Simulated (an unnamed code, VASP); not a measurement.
## BaMg2Tl2 in VASP and in the unnamed code

```
CELL_PARAMETERS angstrom
2.39181 4.14272 0.00000
-2.39181 4.14272 0.00000
0.00000 0.00000 8.09080
ATOMIC_POSITIONS crystal
Tl 0.33330 0.33340 0.26410
Tl 0.66670 0.66660 0.73590
Mg 0.33330 0.33340 0.62740
Mg 0.66670 0.66660 0.37260
Ba 0.00000 0.00000 0.00000
```

The cell was built by a generator and needn't be a form met in nature.

Alike in both runs: task relaxation of cell and atoms; functional r2SCAN; k mesh 4 × 4 × 3; occupations tetrahedron; no spin polarisation.

```csv
,VASP,unnamed code
version,VASP 6.6.1,unnamed code
potentials or method,"VASP PAW PBE potentials, release 64 (Tl_d, Mg, Ba_sv)",PAW plane waves
plane-wave cutoff (eV),600,500
valence electrons in the cell,40,56
```

```tsv
	VASP	unnamed code	unnamed code less VASP
gap on the k mesh at the Fermi level, each at its own relaxed structure (eV)	none	none	-
relaxed volume (Å³/atom)	34.07	33.99	-0.078
relaxed cell length with the largest relative difference (Å)	4.885	4.937	+0.0523
energy change over the relaxation (meV/atom)	-13	-13	+0.6
```

A gap of «none» marks a metal or a gap that the smearing closes. The two sets of potentials don't hold the same shells in valence. The unnamed code warned: «band_table_not_solved_further».

Caveats: the k mesh is coarse (spacing up to 0.38 Å⁻¹), so the values aren't converged; the PAW data sets were made with another functional, which shifts forces and pressure a little (VASP); tetrahedron occupations give inexact forces and stress in metals. Spin-orbit coupling is left out, which matters for the levels of Ba, Tl.

Time and hardware:

- unnamed code: 35 s of wall time on 1 thread of an Intel Xeon Platinum 8559C (Emerald Rapids), started by `dft run input.yaml --threads 1 --pin off --max-ram 2560MiB --backend cpu --events-out ev --progress --plain --runs-dir out`.

Each run was timed once on a host shared with other jobs, which can slow it. The unnamed code's time covers its whole relaxation, of 6 steps. The unnamed code was a development build. These times show the scale of the cost.
